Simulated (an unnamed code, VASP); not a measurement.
# SnTe (honeycomb SnTe monolayer) in two plane-wave programs

One calculation is typed for both programs; each brings its own data sets. How far apart do they land? Of the first pair: The structure shown is the start of the unnamed-code relaxation below; VASP solves that cell, so the two are compared at the walk's first step.

Method: plane waves, with VASP 6.6.1 beside it; PBE with D3(BJ), in the unnamed code.

## Step 1: Starting point

The cell holds 2 atoms: 1 Te and 1 Sn. Cell: a = 4.180 Å, b = 4.180 Å, c = 34.390 Å, α = 90.0°, β = 90.0°, γ = 120.0°. Vacuum lies along c.

## Step 2: unnamed code: relaxation, PBE with D3(BJ)

The unnamed code runs on its default PAW (the set named soft_2) files.

The two programs are compared at the cell with which this relaxation starts, whose forces are those of its first step.

Input file input.yaml:

```yaml
crystal:
  lattice:
    - [4.18, 0.0, 0.0]
    - [-2.09, 3.6199861878, 0.0]
    - [0.0, 0.0, 34.3900000011]
  atoms:
    - { symbol: Te, position: [0.6666666667, 0.3333333333, 0.4754289037] }
    - { symbol: Sn, position: [0.3333333333, 0.6666666667, 0.5245710963] }
  periodic: [true, true, false]
kpoints:
  mp_grid: { grid: [12, 12, 1] }
hamiltonian:
  xc: pbe
  dispersion: d3bj
scf:
  occupations: { method: fermi_dirac, width: 0.05 }
  convergence: { dr2_threshold: 1.0e-09 }
relax:
  f_tol: 0.004
  max_steps: 90
  cell: {}
output:
  write_potential: true
  write_density: true
  volumetric_format: npy
```

Started as:

```console
> dft run input.yaml --threads 2 --pin off --max-ram 3072MiB --backend cpu --events-out ev --progress --plain --runs-dir out
```

Numbers of over 12 decimals in the logs are rounded to 6 here.

What it wrote:

```text
Warning: relax.cell: scf.convergence.dr2_threshold = 1e-9 eV is looser than the 1.46352778893e-10 eV advised for a relaxation that steers and ends on the stress (1e-10 eV for each atom of the cell: 2, times the square of relax.cell.stress_2d_tol = 0.05 N/m over 11.7 Å (the atoms' height at the walk's start and 5 Å past either face), 4.277e-2 GPa, over a crystal's default 0.05). What an SCF threshold leaves in a stress goes as its square root, and in the free energy as the threshold itself, and one threshold admits the most on a small cell: [figures from the program's tests cut] Set scf.convergence.dr2_threshold to 1.46352778893e-10 eV or tighter. [rest of the remark cut]
Engine: dft, aarch64-unknown-linux-gnu
Pseudopotentials: kind: paw
Pseudopotential: Te, paw, valence charge 16, recommended cutoff 420 eV (normal), Te.paw
Pseudopotential: Sn, paw, valence charge 14, recommended cutoff 420 eV (normal), Sn.paw
Functional definition: PBE
  parameter kappa = 0.804
  parameter beta = 0.066725
  exchange = pbe_x(kappa = kappa, mu = beta*pi^2/3)
  correlation = pbe_c(beta = beta)
Crystal: 2 atoms, lattice volume = 520.374 Å³
Basis set: ecut = 420 eV, 10033 PW (Γ), exchange–correlation on 60×60×480 points (8 copies of the dense FFT grid, shifted against one another)
Bands: 19, of which v1, the nominal top of the filled ones, is band 15 counted from 1 (14 counted from 0)
Symmetry: 6 space group operations
Space group: P3m1 (ITA 156), of the structure as read, at distance tolerance 8.0e-5 Å
k-points: 19 of 144 (time reversal used)
Non-local potential: Te, projectors of the file, l = 0: 2, l = 1: 2, l = 2: 2, l = 3: 2
Non-local potential: Sn, projectors of the file, l = 0: 2, l = 1: 2, l = 2: 2, l = 3: 2
PAW form: soft (Blöchl's): semilocal exchange-correlation on the pseudo side does not see the compensation charge
PAW one-centre angular grid: Te, 590 points (default); XC on 64 Gauss nodes
PAW one-centre angular grid: Sn, 590 points (default); XC on 64 Gauss nodes
Initial density: superposition of atomic densities (neutral atoms: chi_scale 0, normalization atom), corrected by the library's trained network
Initial wavefunctions: pseudopotential atomic-orbital guess
Functional: x = pbe(κ = 0.804, μ = 0.219515), c = pbe(β = 0.066725)
SCF iter   1: F=—  HF=-13004.930736 eV  |F-HF|=—  |Δ(HF+E_count)|=         —  Δρ=6.72e-4  dr2=5.83e-3  ethr=1.77e-3  ⟨swp⟩=12.1  Hψ=2827  notcnv=0
preconditioner: auto → Resta (q_TF=auto, 1.696 Å⁻¹)  ε∞=1.4  [insulator: Δε(μ)=1.867 eV  Ē_g=7.892 eV  σ=0.050 eV  W_gap=1.00  n_scr=18 (ndim 8)  ℏωp=5.1 eV  f_vac=0.818  D(μ)=0.00/eV (n_scr^D=0)  ε∞_Penn≈1.4  vacuum switching on, ρ_ref=4.5e-3 e/Å³]
SCF iter   2: F=—  HF=-13004.929906 eV  |F-HF|=—  |Δ(HF+E_count)|=   8.30e-4  Δρ=3.50e-4  dr2=1.68e-3  ethr=1.94e-5  ⟨swp⟩=3.8  Hψ=1133  notcnv=0
SCF iter   3: F=—  HF=-13004.931028 eV  |F-HF|=—  |Δ(HF+E_count)|=   1.12e-3  Δρ=2.72e-4  dr2=3.49e-3  ethr=5.62e-6  ⟨swp⟩=2.7  Hψ=664  notcnv=0
SCF iter   4: F=—  HF=-13004.931044 eV  |F-HF|=—  |Δ(HF+E_count)|=   1.54e-5  Δρ=1.22e-4  dr2=4.53e-4  ethr=5.62e-6  ⟨swp⟩=2.7  Hψ=508  notcnv=0
SCF iter   5: F=—  HF=-13004.931305 eV  |F-HF|=—  |Δ(HF+E_count)|=   2.61e-4  Δρ=4.82e-5  dr2=2.50e-5  ethr=1.51e-6  ⟨swp⟩=2.5  Hψ=521  notcnv=0
SCF iter   6: F=—  HF=-13004.931331 eV  |F-HF|=—  |Δ(HF+E_count)|=   2.59e-5  Δρ=1.06e-5  dr2=7.08e-7  ethr=8.32e-8  ⟨swp⟩=3.5  Hψ=708  notcnv=0
SCF iter   7: F=—  HF=-13004.931282 eV  |F-HF|=—  |Δ(HF+E_count)|=   4.81e-5  Δρ=3.97e-6  dr2=5.48e-8  ethr=2.36e-9  ⟨swp⟩=2.7  Hψ=633  notcnv=0
SCF iter   8: F=—  HF=-13004.931283 eV  |F-HF|=—  |Δ(HF+E_count)|=   1.45e-7  Δρ=9.76e-7  dr2=5.89e-9  ethr=1.83e-10  ⟨swp⟩=2.9  Hψ=673  notcnv=0
SCF iter   9: F=-13004.931283 eV  HF=-13004.931283 eV  |F-HF|=1.33e-9  |Δ(HF+E_count)|=  4.47e-10  Δρ=2.04e-7  dr2=2.12e-10  ethr=3.33e-12  ⟨swp⟩=11.8  Hψ=2490  notcnv=0
SCF 1 converged in 9 iterations: F = -13004.931283 eV  dr2 = 2.12e-10
  greatest PAW one-centre occupation: 0.998 electrons in one spin orbital (limit 2), on the Te atom at site 0 (counted from 0), in its partial waves of l = 2
relax step   1: F+E_penalty+E_count = -13004.93128264 eV  Δ(F+E_penalty+E_count) = +0.000e0 eV  max|allowed force component| = 3.999e-2 eV/Å  Δτ_max = 0.0000 Å  P = -0.450 N/m  Ω = 520.374 Å³  fix = [c, alpha, beta]  reactions: c -0.000 N/m  (9 SCF iters, accepted)
[...]
relax step   4: F+E_penalty+E_count = -13004.93769784 eV  Δ(F+E_penalty+E_count) = -1.007e-3 eV  max|allowed force component| = 1.628e-2 eV/Å  Δτ_max = 0.0108 Å  P = +0.018 N/m  Ω = 504.869 Å³  energy of the carried Pulay correction = +3.273e-4 eV  fix = [c, alpha, beta]  reactions: c +0.000 N/m  (8 SCF iters, accepted)
[...]
relax step   5: F+E_penalty+E_count = -13004.93771167 eV  Δ(F+E_penalty+E_count) = -1.383e-5 eV  max|allowed force component| = 7.779e-4 eV/Å  Δτ_max = 0.0010 Å  P = -0.002 N/m  Ω = 505.039 Å³  energy of the carried Pulay correction = +3.236e-4 eV  fix = [c, alpha, beta]  reactions: c -0.000 N/m  (6 SCF iters, accepted)
[...]
relax step   6: F+E_penalty+E_count = -13004.93738765 eV  Δ(F+E_penalty+E_count) = +3.240e-4 eV  max|allowed force component| = 6.433e-4 eV/Å  Δτ_max = 0.0000 Å  P = -0.003 N/m  Ω = 505.039 Å³  fix = [c, alpha, beta]  reactions: c -0.000 N/m  stress off target by 2.55e-3 N/m on what of the cell is left free  SCF on the basis re-selected at this cell (its energy is not comparable with the rows above)  (6 SCF iters)
basis re-selected at this cell: Δ(F+E_penalty+E_count) = +3.240e-4 eV, ΔP = -0.000 N/m vs the last step (what re-selecting the basis moved, of the pressure what is left beyond the Pulay correction that the steps carried, after the strain that the cell walked since its last selection, with what the two solves' SCF thresholds leave and, on support functions, any second-order correction that the steps lacked; it is no m [...]
SCF converged after 6 iterations
Free energy (F): -13004.937388 eV
Harris-Foulkes:  -13004.937388 eV  (|F-HF|=7.28e-12)
Internal energy: -13004.937388 eV  (E = F + TS)
E sigma→0 (E₀):  -13004.937388 eV
Fermi energy:    -4.283008 eV
--- Per-component energies (eV) ---
  E_band       = -762.304724
  E_kinetic    = 365.463495
  E_local      = -43678.996106  (includes V_loc(G=0)·N_el)
  E_nonlocal   = -342.787943
  E_hartree    = 21912.705449
  E_xc         = -506.375285
  E_vxc        = -199.155324  (∫ρ·V_xc dr)
  E_paw        = -8796.773306  (= ΣΔE_a)
  E_vpaw       = -732.239619  (= ΣTr[D̂ρ^β])
  E_aug_tail   = -0.000183  (compensation charges beyond the density's cutoff)
  E_ewald      = 18042.264748
  E_disp       = -0.438256  (pairwise vdW)
  E_smearing   = -0.000000  (= −TS)
  E_closure    = -0.000000  (closes the sum)
  Σ components = -13004.937388   (vs F -13004.937388, Δ=0.00e0)
--- Forces (eV/Å), atoms counted from 1 ---
  atom   1  Te    -0.00000000    -0.00000000     0.00064327
  atom   2  Sn     0.00000000     0.00000000    -0.00064325
  max |Σ_I F_I| component: 1.82e-8 eV/Å
--- 2D stress c σ (N/m, compression-positive) ---
       -0.002549      -0.000000      -0.000000
        0.000000      -0.002549      -0.000000
       -0.000000      -0.000000      -0.000000
  P = ½ c Tr σ = -0.0025 N/m
--- Band table (eV; the first three rows and the last of 19) ---
  k-point 0: bands = [... 11 lower, -10.8569, -5.6306, -5.1401, -5.1401, -2.9525, -1.3937, -1.3937, -0.5859]
  k-point 1: bands = [... 11 lower, -10.8380, -5.7766, -5.4929, -5.2590, -2.6101, -1.5856, -1.2963, -0.4808]
  k-point 2: bands = [... 11 lower, -10.8063, -6.6425, -5.5448, -5.4832, -2.7274, -1.4217, -1.1126, -0.2053]
  k-point 18: bands = [... 11 lower, -11.4442, -8.2131, -7.0278, -6.2194, -3.2957, -1.5484, -0.9732, 1.8315]
  the weakly bound empty levels are not read free of the cell's end (no_gap_told)
--- Relaxed structure (5 steps of the walk, 5 accepted, 1 SCFs on fresh bases) ---
  F+E_penalty+E_count = -13004.93738765 eV   max|allowed force component| = 6.433e-4 eV/Å   (the final SCF, on the basis selected at the relaxed cell)
  cell:  # Å, volume = 505.0388 Å³
    - [4.117949, -4.5926815258795396e-18, 0]
    - [-2.058975, 3.566249, 0]
    - [0, 0, 34.3900000011]
  atoms:
    - { symbol: Te, position: [0.666667, 0.333333, 0.475144] }
    - { symbol: Sn, position: [0.333333, 0.666667, 0.524856] }
```

Elapsed: 86 s, on 2 threads of Arm Neoverse V1, shared host; peak memory 0.68 GiB.

## Step 3: VASP: single point, PBE with D3(BJ), start cell, pair 1

The same cell, functional, mesh and smearing now go to VASP, with its own data sets.

Lines of VASP's logs that name or quote its potential files are left out.

Input file INCAR:

```
SYSTEM = SnTe
PREC = Accurate
ENCUT = 400
EDIFF = 1E-06
NELM = 120
ISMEAR = -1
SIGMA = 0.05
LREAL = .FALSE.
ALGO = Normal
GGA = PE
IVDW = 12
NBANDS = 16
LORBIT = 11
LWAVE = .FALSE.
LCHARG = .FALSE.
ISIF = 2
LDIPOL = .TRUE.
IDIPOL = 3
DIPOL = 0.5 0.5 0.5
LVHAR = .TRUE.
LASPH = .TRUE.
GGA_COMPAT = .FALSE.
EFERMI = MIDGAP
NELMDL = -8
```

Input file POSCAR:

```
SnTe
1.0
    4.1800000000      0.0000000000      0.0000000000
   -2.0900000000      3.6199860000      0.0000000000
    0.0000000000      0.0000000000     34.3900000000
Te Sn
1 1
Direct
    0.6666666667      0.3333333333      0.4754289038
    0.3333333334      0.6666666666      0.5245710962
```

Input file KPOINTS:

```
Automatic mesh
0
Gamma
12 12 1
0 0 0
```

Potentials, in the order of the species: Te and Sn_d (PBE family, release 64).

Started as:

```console
> mpirun -np 1 vasp_std
```

What it wrote:

```text
[banner, memory and clock lines left out]
running    1 mpi-ranks, on    1 nodes
 distrk:  each k-point on    1 cores,    1 groups
 distr:  one band on    1 cores,    1 groups

 POSCAR found type information on POSCAR TeSn
 POSCAR found :  2 types and       2 ions
 LDA part: xc-table for (Slater+PW92), standard interpolation
 POSCAR, INCAR and KPOINTS ok, starting setup
 FFT: planning ... GRIDC
 FFT: planning ... GRID_SOFT
 FFT: planning ... GRID
 WAVECAR not read
 entering main loop
       N       E                     dE             d eps       ncg     rms          rms(c)
DAV:   1     0.989552525435E+02    0.98955E+02   -0.70037E+03   776   0.687E+02
DAV:   2     0.186295573989E+01   -0.97092E+02   -0.94316E+02   752   0.185E+02
DAV:   3    -0.712973500582E+01   -0.89927E+01   -0.89689E+01   800   0.615E+01
DAV:   4    -0.740680953251E+01   -0.27707E+00   -0.27704E+00   904   0.134E+01
DAV:   5    -0.741057717860E+01   -0.37676E-02   -0.37676E-02  1016   0.145E+00
DAV:   6    -0.741067615259E+01   -0.98974E-04   -0.98974E-04   952   0.145E-01
DAV:   7    -0.741067929322E+01   -0.31406E-05   -0.31401E-05  1016   0.272E-02
DAV:   8    -0.741067939739E+01   -0.10417E-06   -0.10416E-06   840   0.409E-03    0.449E+00
DAV:   9    -0.732435291357E+01    0.86326E-01   -0.36925E-01   888   0.284E+00    0.302E+00
DAV:  10    -0.731657640570E+01    0.77765E-02   -0.11528E-01   736   0.180E+00    0.679E-01
DAV:  11    -0.731491325173E+01    0.16632E-02   -0.11097E-02   744   0.582E-01    0.310E-01
DAV:  12    -0.731441125875E+01    0.50199E-03   -0.29575E-03   824   0.283E-01    0.104E-01
DAV:  13    -0.731443806899E+01   -0.26810E-04   -0.22646E-04   720   0.971E-02    0.387E-02
DAV:  14    -0.731437745168E+01    0.60617E-04   -0.11036E-04   808   0.462E-02    0.205E-02
[...]
DAV:  18    -0.731463004242E+01   -0.13604E-03   -0.14619E-05   736   0.153E-02    0.430E-03
DAV:  19    -0.731464882198E+01   -0.18780E-04   -0.26916E-07   656   0.379E-03    0.194E-03
DAV:  20    -0.731468599737E+01   -0.37175E-04   -0.10565E-06   576   0.435E-03    0.212E-03
DAV:  21    -0.731470482325E+01   -0.18826E-04   -0.39152E-07   600   0.218E-03    0.120E-03
DAV:  22    -0.731470823799E+01   -0.34147E-05   -0.78359E-08   608   0.209E-03    0.596E-04
DAV:  23    -0.731471053235E+01   -0.22944E-05   -0.19114E-08   576   0.462E-04    0.232E-04
DAV:  24    -0.731471235866E+01   -0.18263E-05   -0.41016E-08   528   0.597E-04    0.336E-04
DAV:  25    -0.731471288505E+01   -0.52639E-06   -0.87554E-09   552   0.381E-04
   1 F= -.77405993E+01 E0= -.77405993E+01  d E =-.117334E-08
```

(Part 1 of 2 ends here.)

[Lines on the potential files, build, host, timing and source positions are cut from VASP's logs without a mark.]

[Logs are printed without paths, hosts, clocks, repeated set-up lines and the standing remarks that a program may print on its own settings, such as how far it seeks lower states.]

[Hosts, paths, dates, database ids (printed as entryN), source tags and the programs' standing remarks are cut or masked in the printed files.]

[VASP runs that did not converge can be left out without a line of their own.]
